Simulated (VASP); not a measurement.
# H in VASP: a series of runs, part 2 of 2

VASP 6.6.1. Earlier steps stand in the parts before.

## (3) Single point, PBEsol

INCAR reads:

```
SYSTEM = H
PREC     = Accurate       ! precision mode
ENCUT    = 520            ! plane-wave cutoff, eV
EDIFF    = 1E-6           ! SCF threshold, eV
ISMEAR   = -1             ! smearing method
SIGMA    = 0.05           ! smearing width, eV
LREAL    = Auto         
LASPH    = .True.         ! aspherical terms in the spheres
NELM     = 80             ! most SCF steps
ALGO     = Normal         ! electronic algorithm
ISIF     = 2              ! what is computed and relaxed
LWAVE    = .False.        ! write WAVECAR
LCHARG   = .False.        ! write CHGCAR
GGA      = PS             ! functional
NBANDS   = 26             ! bands
```

KPOINTS reads:

```
Automatic mesh
0
Gamma
  1 1 1
  0 0 0
```

POSCAR reads:

```
H
1.0
    6.4633040000      0.0000000000      0.0000000000
    0.0000000000      6.4633040000      0.0000000000
    0.0000000000      0.0000000000      6.4633040000
H
20
Direct
    0.6516017195      0.4944684638      0.6561040607
    0.6571406822      0.5387801657      0.7645161051
    0.8909994022      0.6023544614      0.0189686266
    0.8137633631      0.5823182694      0.1054259555
    1.1735793334      0.3073350720      0.7912980729
    1.0559769431      0.3234878013      0.8209732979
    0.6874812016      0.2775670153      0.4281556306
    0.6994255570      0.2632863935      0.3140653759
    0.4467374581      0.7702252594     -0.0718827398
    0.4151746537      0.7821696148      0.0498351927
    0.6252684386     -0.1401450404      0.3808423679
    0.5196413475     -0.1740750551      0.4058450600
    0.0397320008      0.6761557247      0.5119517819
    0.0252966594      0.6722722620      0.3924618121
    0.3803472651      0.9971834839      0.7313906324
    0.3146223665      1.0198034937      0.6436646025
    0.0543684778     -0.0653690434     -0.1308309187
   -0.0381383887     -0.0172667106     -0.0815681887
    0.3075826234      0.1767981206      0.2742560152
    0.1925949948      0.1834820086      0.2782323097
```

Potentials or basis: VASP PAW PBE potentials, release 64 (H).

Started as:

```bash
$ cat potpaw_PBE.64/H/POTCAR > POTCAR
$ mpirun -np 1 vasp_gam > vasp.out
```

OUTCAR:

```text
SYSTEM = H
   PREC = Accurate
   ENCUT = 520
   EDIFF = 1E-6
   ISMEAR = -1
   LREAL = Auto
   LASPH = .True.
   NELM = 80
   ISIF = 2
   GGA = PS

 ion  position               nearest neighbor table
   1  0.652  0.494  0.656-   2 0.76
   2  0.657  0.539  0.765-   1 0.76
   3  0.891  0.602  0.019-   4 0.76
   4  0.814  0.582  0.105-   3 0.76
   5  0.174  0.307  0.791-   6 0.79
   6  0.056  0.323  0.821-   5 0.79
[... 12 lines left out ...]
  19  0.308  0.177  0.274-  20 0.74
  20  0.193  0.183  0.278-  19 0.74

  LATTYP: Found a simple cubic cell.
 ALAT       =     6.4633040000

  Lattice vectors:

 A1 = (   6.4633040000,   0.0000000000,   0.0000000000)
 A2 = (   0.0000000000,   6.4633040000,   0.0000000000)
 A3 = (   0.0000000000,   0.0000000000,   6.4633040000)

Analysis of symmetry for initial positions (statically):
=====================================================================
 Subroutine PRICEL returns:
 Original cell was already a primitive cell.

 Routine SETGRP: Setting up the symmetry group for a
 simple cubic supercell.

 Subroutine GETGRP returns: Found  1 space group operations
 (whereof  1 operations were pure point group operations)
 out of a pool of 48 trial point group operations.

The static configuration has the point symmetry C_1 .

Analysis of symmetry for dynamics (positions and initial velocities):
=====================================================================
 Subroutine PRICEL returns:
 Original cell was already a primitive cell.

 Routine SETGRP: Setting up the symmetry group for a
 simple cubic supercell.

 Subroutine GETGRP returns: Found  1 space group operations
 (whereof  1 operations were pure point group operations)
 out of a pool of 48 trial point group operations.

The dynamic configuration has the point symmetry C_1 .

 Subroutine INISYM returns: Found  1 space group operations
 (whereof  1 operations are pure point group operations),
 and found     1 'primitive' translations

----------------------------------------------------------------------------------------

                                     Primitive cell

  volume of cell :     270.0000

  direct lattice vectors                    reciprocal lattice vectors
     6.463304000  0.000000000  0.000000000     0.154719629  0.000000000  0.000000000
     0.000000000  6.463304000  0.000000000     0.000000000  0.154719629  0.000000000
     0.000000000  0.000000000  6.463304000     0.000000000  0.000000000  0.154719629

  length of vectors
     6.463304000  6.463304000  6.463304000     0.154719629  0.154719629  0.154719629

  position of ions in fractional coordinates (direct lattice)
     0.651601720  0.494468464  0.656104061
     0.657140682  0.538780166  0.764516105
     0.890999402  0.602354461  0.018968627
     0.813763363  0.582318269  0.105425956
     0.173579333  0.307335072  0.791298073
     0.055976943  0.323487801  0.820973298
[... 12 lines left out ...]
     0.307582623  0.176798121  0.274256015
     0.192594995  0.183482009  0.278232310

  ion indices of the primitive-cell ions
   primitive index   ion index
                 1           1
                 2           2
                 3           3
                 4           4
                 5           5
                 6           6
[... 12 lines left out ...]
                19          19
                20          20

----------------------------------------------------------------------------------------

 KPOINTS: Automatic mesh

Automatic generation of k-mesh.
 Grid dimensions read from file:
 generate k-points for:    1    1    1

 Generating k-lattice:

  Cartesian coordinates                     Fractional coordinates (reciprocal lattice)
     0.154719629  0.000000000  0.000000000     1.000000000  0.000000000  0.000000000
     0.000000000  0.154719629  0.000000000     0.000000000  1.000000000  0.000000000
     0.000000000  0.000000000  0.154719629     0.000000000  0.000000000  1.000000000

  Length of vectors
     0.154719629  0.154719629  0.154719629

  Shift w.r.t. Gamma in fractional coordinates (k-lattice)
     0.000000000  0.000000000  0.000000000

 Subroutine IBZKPT returns following result:
 ===========================================

 Found      1 irreducible k-points:

 Following reciprocal coordinates:
            Coordinates               Weight
  0.000000  0.000000  0.000000      1.000000
   k-points           NKPTS =      1   k-points in BZ     NKDIM =      1   number of bands    NBANDS=     26
   number of dos      NEDOS =    301   number of ions     NIONS =     20
   total plane-waves  NPLWV = 110592
   dimension x,y,z NGX =    48 NGY =   48 NGZ =   48
   dimension x,y,z NGXF=    96 NGYF=   96 NGZF=   96
   ions per type =              20
   NGX,Y,Z   is equivalent  to a cutoff of  12.35, 12.35, 12.35 a.u.
   NGXF,Y,Z  is equivalent  to a cutoff of  24.69, 24.69, 24.69 a.u.
 SYSTEM =  H
   PREC   = accura    normal or accurate (medium, high low for compatibility)
   ISTART =      0    job   : 0-new  1-cont  2-samecut
   ICHARG =      2    charge: 1-file 2-atom 10-const
   ISPIN  =      1    spin polarized calculation?
   LNONCOLLINEAR =      F non collinear calculations
   LSORBIT =      F    spin-orbit coupling
   LASPH  =      T    aspherical Exc in radial PAW
   ENCUT  =  520.0 eV  38.22 Ry    6.18 a.u.  12.02 12.02 12.02*2*pi/ulx,y,z
   NELM   =     80;   NELMIN=  2; NELMDL= -5     # of ELM steps
   EDIFF  = 0.1E-05   stopping-criterion for ELM
   LREAL  =      T    real-space projection
   EDIFFG = 0.1E-04   stopping-criterion for IOM
   NSW    =      0    number of steps for IOM
   IBRION =     -1    ionic relax: 0-MD 1-quasi-New 2-CG
   NFREE  =      0    steps in history (QN), initial steepest desc. (CG)
   ISIF   =      2    stress and relaxation
   ISYM   =      2    0-nonsym 1-usesym 2-fastsym
   POTIM  = 0.5000    time-step for ionic-motion
   TEBEG  =    0.0;   TEEND  =   0.0 temperature during run
   PSTRESS=    0.0 pullay stress
   NELECT =      20.0000    total number of electrons
   NUPDOWN=      -1.0000    fix difference up-down
   EMIN   =  10.00;   EMAX   =-10.00  energy-range for DOS
   EFERMI =   0.00;   METHOD = LEGACY
   ISMEAR =    -1;   SIGMA  =   0.05  broadening in eV -4-tet -1-fermi 0-gaus
   EFERMI_NEDOS =   21; number of points for ismear=-14 and -15
   IALGO  =     38    algorithm
   IMIX   =      4    mixing-type and parameters
     AMIX     =   0.40;   BMIX     =  1.00
     AMIX_MAG =   1.60;   BMIX_MAG =  1.00
  volume/ion in A,a.u.               =      13.50        91.10
  Fermi-wavevector in a.u.,A,eV,Ry     =   0.687538  1.299259  6.431596  0.472709
  Thomas-Fermi vector in A             =   1.768082
   LORBIT       =      0    0 simple, 1 ext, 2 COOP (PROOUT), +10 PAW based schemes
   GGA     = PS    functional components
   LHFCALC =     F    Hartree Fock is set to
   AEXX    =    0.0000 exact exchange contribution
   IVDW    =     0    specifies the selected vdW correction
   LEPSILON=     F    determine dielectric tensor
   LRPA    =     F    only Hartree local field effects (RPA)
 non-spin polarized calculation
  energy-cutoff  :      520.00
  volume of cell :      270.00
 maximum number of plane-waves:      3577
   NGX = 25   NGY = 25   NGZ = 25

 number of electron      19.9999997 magnetization

 Free energy of the ion-electron system (eV)
  ---------------------------------------------------
  ext. energy  EPLUGINS =         0.00000000
  ---------------------------------------------------
  free energy    TOTEN  =       -64.83496706 eV

  energy without entropy =      -64.83496706  energy(sigma->0) =      -64.83496706

 E-fermi :  -6.8933     XC(G=0):  -4.8827

 val. band max:       -8.0899679092   @ k =   0.0000   0.0000   0.0000
 cond. band min:       0.8027756448   @ k =   0.0000   0.0000   0.0000
 fundamental gap:      8.8927435541
 Fermi energy:        -6.8933094524

 k-point     1 :       0.0000    0.0000    0.0000
  band No.  band energies     occupation
      1     -10.5910      2.00000
      2      -9.6105      2.00000
      3      -9.3379      2.00000
      4      -9.0907      2.00000
      5      -8.9053      2.00000
      6      -8.6417      2.00000
[... 14 lines left out ...]
     21       3.7359      0.00000
     22       4.0137      0.00000
 [bands above 22 left out]

------------------------ aborting loop because EDIFF is reached ----------------------------------------

  FORCE on cell =-STRESS in cart. coord.  units (eV):
  Direction    XX          YY          ZZ          XY          YZ          ZX
  --------------------------------------------------------------------------------------
  -------------------------------------------------------------------------------------
  Total        1.2175810      0.8557073      0.1150180      0.0171731     -0.3392034      0.5219832
  in kB        7.2251140      5.0777591      0.6825159      0.1019050     -2.0128300      3.0974430
  external PRESSURE =       4.3284630 kB  Pullay stress =       0.0000000 kB

 VOLUME and BASIS-vectors are now :
 -----------------------------------------------------------------------------
  energy-cutoff  :      520.00
  volume of cell :      270.00
      direct lattice vectors                 reciprocal lattice vectors
     6.463304000  0.000000000  0.000000000     0.154719629  0.000000000  0.000000000
     0.000000000  6.463304000  0.000000000     0.000000000  0.154719629  0.000000000
     0.000000000  0.000000000  6.463304000     0.000000000  0.000000000  0.154719629

 POSITION                                       TOTAL-FORCE (eV/Angst)
 -----------------------------------------------------------------------------------
      4.21150      3.19590      4.24060        -0.013380      0.017788     -0.057894
      4.24730      3.48230      4.94130        -0.001019      0.024484      0.049996
      5.75880      3.89320      0.12260        -0.047542     -0.027469      0.077812
      5.25960      3.76370      0.68140         0.033111     -0.012479     -0.028256
      1.12190      1.98640      5.11440        -0.994808      0.216704      0.242745
      0.36180      2.09080      5.30620         0.991662     -0.048170     -0.253748
[... 12 lines left out ...]
      1.98800      1.14270      1.77260         0.416005     -0.042158     -0.011505
      1.24480      1.18590      1.79830        -0.420850      0.018787     -0.003335
 -----------------------------------------------------------------------------------
    total drift:                                0.000014     -0.000120      0.000176

  FREE ENERGIE OF THE ION-ELECTRON SYSTEM (eV)
  ---------------------------------------------------
  free  energy   TOTEN  =       -64.8349670630 eV

  energy  without entropy=      -64.8349670629  energy(sigma->0) =      -64.83496706
```

Run time: 28 s. Hardware: 1 thread of Intel Xeon 8259CL, shared host; peak memory 0.28 GiB.

What came out:

- Free energy: -64.8350 eV
- Pressure: 0.4 GPa
- Largest force: 1.647 eV/Å

Forces on the atoms (eV/Å):
```
H   -0.013  0.018 -0.058
H   -0.001  0.024  0.050
H   -0.048 -0.027  0.078
H    0.033 -0.012 -0.028
H   -0.995  0.217  0.243
H    0.992 -0.048 -0.254
H   -0.019  0.036  0.360
H    0.059 -0.028 -0.380
H   -0.424  0.107  1.588
H    0.413 -0.160 -1.515
H    0.748  0.219 -0.206
H   -0.724 -0.237  0.169
H   -0.068 -0.028 -0.619
H    0.091  0.013  0.636
H    0.772 -0.262  0.980
H   -0.732  0.287 -1.087
H    0.275 -0.187 -0.139
H   -0.356  0.092  0.195
H    0.416 -0.042 -0.012
H   -0.421  0.019 -0.003
```

Stress tensor (GPa, compression positive):
```
 0.72  0.01  0.31
 0.01  0.51 -0.20
 0.31 -0.20  0.07
```

Levels at points of the mesh, in eV from the Fermi level:
```
           k point  band 8  band 9  band 10  band 11  band 12  band 13
(0.00, 0.00, 0.00)   -1.53   -1.45    -1.20     7.70     7.81     8.31
```

Caveat: the k points lie up to 0.97 Å⁻¹ apart; the PAW data sets were made with another functional, which shifts forces and pressure a little.

## (4) Single point, PBEsol

INCAR reads:

```
SYSTEM = H
ALGO = Normal
EDIFF = 1E-6
ENCUT = 520
GGA = PS
ISIF = 2
ISMEAR = -1
LASPH = .TRUE.
LCHARG = .FALSE.
LREAL = Auto
LWAVE = .FALSE.
NBANDS = 26
NELM = 80
PREC = Accurate
SIGMA = 0.05
```

KPOINTS reads:

```
k-points
0
G
  1 1 1
  0 0 0
```

POSCAR reads:

```
H
1.0
    6.4633040000      0.0000000000      0.0000000000
    0.0000000000      6.4633040000      0.0000000000
    0.0000000000      0.0000000000      6.4633040000
H
20
Direct
    0.5840511293      0.5916323911      0.7625202219
    0.6858411735      0.5409152966      0.7209625294
    0.9166983326      0.6967024915      0.1318830122
    0.8565278687      0.6246959759      0.2091499951
    1.0885918410      0.3801151857      0.7811020494
    1.1827232635      0.4495533554      0.8134693958
    0.8930417013      0.1674839989      0.4495842993
    0.8052073676      0.1589125314      0.3726731715
    0.5217919504      0.6705548741      0.0140949582
    0.4229261071      0.7117412395      0.0418052439
    0.5552423343     -0.3639469844      0.4467065142
    0.5515135912     -0.3235342172      0.3371804885
    0.1201552642      0.6821743183      0.5257837168
    0.0500518001      0.7705811146      0.5055618612
    0.3374589838      1.0232846854      0.6422566539
    0.2329149302      0.9815258574      0.6501164110
   -0.1454209797      0.0353843793     -0.1599646249
   -0.1754056439     -0.0791855064     -0.1490723630
    0.1404080637      0.0976745021      0.1888353078
    0.2078194063      0.0373802625      0.1079324135
```

Started as:

```bash
$ cat potpaw_PBE.64/H/POTCAR > POTCAR
$ mpirun -np 1 vasp_gam > vasp.out
```

It took 29 s on 1 thread of Intel Xeon 8259CL, shared host; peak memory 0.28 GiB.

Results (log left out):

```yaml
Free_energy: -64.8044 eV
Pressure: 0.5 GPa
Largest_force: 1.796 eV/Å
```

Forces in eV/Å, atoms in the order of the input:
```
H    0.656 -0.324 -0.256
H   -0.576  0.286  0.169
H   -0.429 -0.525  0.485
H    0.420  0.501 -0.579
H    0.646  0.441  0.227
H   -0.642 -0.483 -0.195
H    0.029  0.022  0.047
H   -0.043  0.014 -0.010
H    1.503 -0.612 -0.413
H   -1.587  0.675  0.502
H    0.019 -0.062  0.192
H   -0.073  0.061 -0.184
H    0.309 -0.483  0.106
H   -0.393  0.378 -0.135
H    0.977  0.458 -0.028
H   -0.836 -0.322  0.098
H   -0.077 -0.343  0.042
H    0.082  0.327 -0.045
H    0.456 -0.424 -0.559
H   -0.441  0.414  0.537
```

Stress tensor (GPa, compression positive):
```
 0.88 -0.25  0.12
-0.25  0.02  0.04
 0.12  0.04  0.54
```

Levels at points of the mesh, in eV from the Fermi level:
| k point | band 7 | band 8 | band 9 | band 10 | band 11 | band 12 | band 13 | band 14 |
| --- | --- | --- | --- | --- | --- | --- | --- | --- |
| (0.00, 0.00, 0.00) | -1.97 | -1.61 | -1.46 | -1.24 | 7.24 | 7.72 | 8.20 | 8.30 |

Caveat: the k points lie up to 0.97 Å⁻¹ apart; the PAW data sets were made with another functional, which shifts forces and pressure a little.

## (5) Molecular dynamics, PBEsol

INCAR reads:

```
PREC = Accurate
ENCUT = 520
EDIFF = 1E-5
ISMEAR = -1
SIGMA = 0.05
LREAL = Auto
LASPH = True
NELM = 60
ALGO = Normal
ISIF = 2
LWAVE = False
LCHARG = True
GGA = PS
NBANDS = 26
IBRION = 0
NSW = 40
POTIM = 0.75
TEBEG = 350.0
TEEND = 350.0
ISYM = 0
NELMIN = 4
RANDOM_SEED = 115009 0 0
MDALGO = 3
LANGEVIN_GAMMA = 20
```

KPOINTS reads:

```
regular mesh
0
Gamma
  1 1 1
```

POSCAR reads:

```
H
1.0
    6.4633040000      0.0000000000      0.0000000000
    0.0000000000      6.4633040000      0.0000000000
    0.0000000000      0.0000000000      6.4633040000
H
20
Direct
    0.7224121200      0.7379643000      0.7685286700
    0.8020889700      0.7155325900      0.6852147200
    0.9686117000      0.8315695400      0.0714319300
    0.8615610500      0.8038074800      0.1099970400
    1.0211182700      0.2309638900      0.7246826000
    1.0135237500      0.1614336000      0.6305149200
    0.7215925000      0.4545208200      0.4418491600
    0.6770125600      0.3632968800      0.5005892100
    0.4172138700      0.7567639100      0.3058139000
    0.3454830300      0.8472649600      0.2857207600
    0.7985981100      0.0042022900      0.4258060600
    0.6867962000      0.0193370600      0.3935527000
    0.0319420300      0.6482576700      0.5045761200
    0.0251329200      0.6380628200      0.3878390200
    0.4020240100      0.9267455400      0.8050568700
    0.4099579300      0.9325105800      0.6882280300
    0.2280753600      0.0848565900      0.0225550400
    0.1724235200      0.1573059800      0.0963510100
    0.3401763800      0.3865659500      0.4061581700
    0.2708187100      0.3285117400      0.3316506700
```

Started as:

```bash
$ cat potpaw_PBE.64/H/POTCAR > POTCAR
$ mpirun -np 1 vasp_gam > vasp.out
```

Run time: 9.3 min. Hardware: 1 thread of Intel Xeon 8259CL, shared host; peak memory 0.31 GiB.

The path:
```tsv
step	potential energy change (eV)	largest force (eV/Å)	pressure (GPa)	volume (Å³)	temperature (K)
1	0.0000	0.0517	0.56	270.00	335
2	0.0304	1.0516	0.87	270.00	311
3	0.0844	1.7561	1.09	270.00	281
4	0.0787	1.6360	1.03	270.00	275
5	0.0322	0.8349	0.73	270.00	306
6	0.0181	0.6270	0.39	270.00	323
7	0.0628	1.0574	0.01	270.00	314
8	0.1192	1.5277	-0.22	270.00	306
9	0.1275	1.5653	-0.23	270.00	298
10	0.0923	1.2498	-0.08	270.00	291
11	0.0646	0.7635	0.26	270.00	297
12	0.0648	0.9685	0.72	270.00	297
13	0.1072	1.2775	1.09	270.00	272
14	0.1215	1.3139	1.22	270.00	264
15	0.0912	1.1656	1.10	270.00	261
16	0.0723	0.5539	0.80	270.00	259
17	0.0984	0.9401	0.41	270.00	250
18	0.1618	1.1574	0.15	270.00	215
19	0.2045	1.5294	0.04	270.00	196
20	0.1804	1.6278	0.07	270.00	208
21	0.1325	1.3652	0.32	270.00	228
22	0.1351	0.8921	0.71	270.00	220
23	0.1567	1.1569	1.03	270.00	217
24	0.1621	1.1667	1.21	270.00	224
25	0.1539	1.5315	1.14	270.00	234
26	0.1511	1.2263	0.87	270.00	241
27	0.1568	1.3819	0.49	270.00	233
28	0.1877	1.4037	0.18	270.00	234
29	0.1969	1.3541	0.07	270.00	251
30	0.1903	1.6465	0.16	270.00	251
31	0.1898	1.6091	0.50	270.00	245
32	0.1961	1.5696	0.86	270.00	239
33	0.1778	1.9657	1.10	270.00	238
34	0.1593	2.1706	1.15	270.00	243
35	0.1721	1.4607	0.95	270.00	238
36	0.1981	1.8697	0.64	270.00	230
37	0.1870	1.3741	0.29	270.00	226
38	0.1747	1.6934	0.00	270.00	220
39	0.2018	1.8339	-0.12	270.00	217
40	0.2555	1.6882	-0.03	270.00	208
```

Caveat: the k points lie up to 0.97 Å⁻¹ apart; the PAW data sets were made with another functional, which shifts forces and pressure a little.

## (6) Summary

```tsv
task	cell	pressure (GPa)	largest force (eV/Å)
single point	as given, atomic positions A	0.0	1.06
single point	as given, atomic positions B	0.4	1.65
single point	as given, atomic positions C	0.5	1.80
molecular dynamics	as given, atomic positions D	-	-
```

Alike in all rows: level PBEsol; potentials or basis VASP PAW PBE potentials, release 64 (H); no spin polarisation; k mesh 1 × 1 × 1; cutoff (eV) 520; smearing fermi-dirac 0.05 eV.

Caveats: all runs use coarse meshes; the PAW data sets were made with another functional, which shifts forces and pressure a little.

Absolute energies hang on the potentials; compare differences alone.
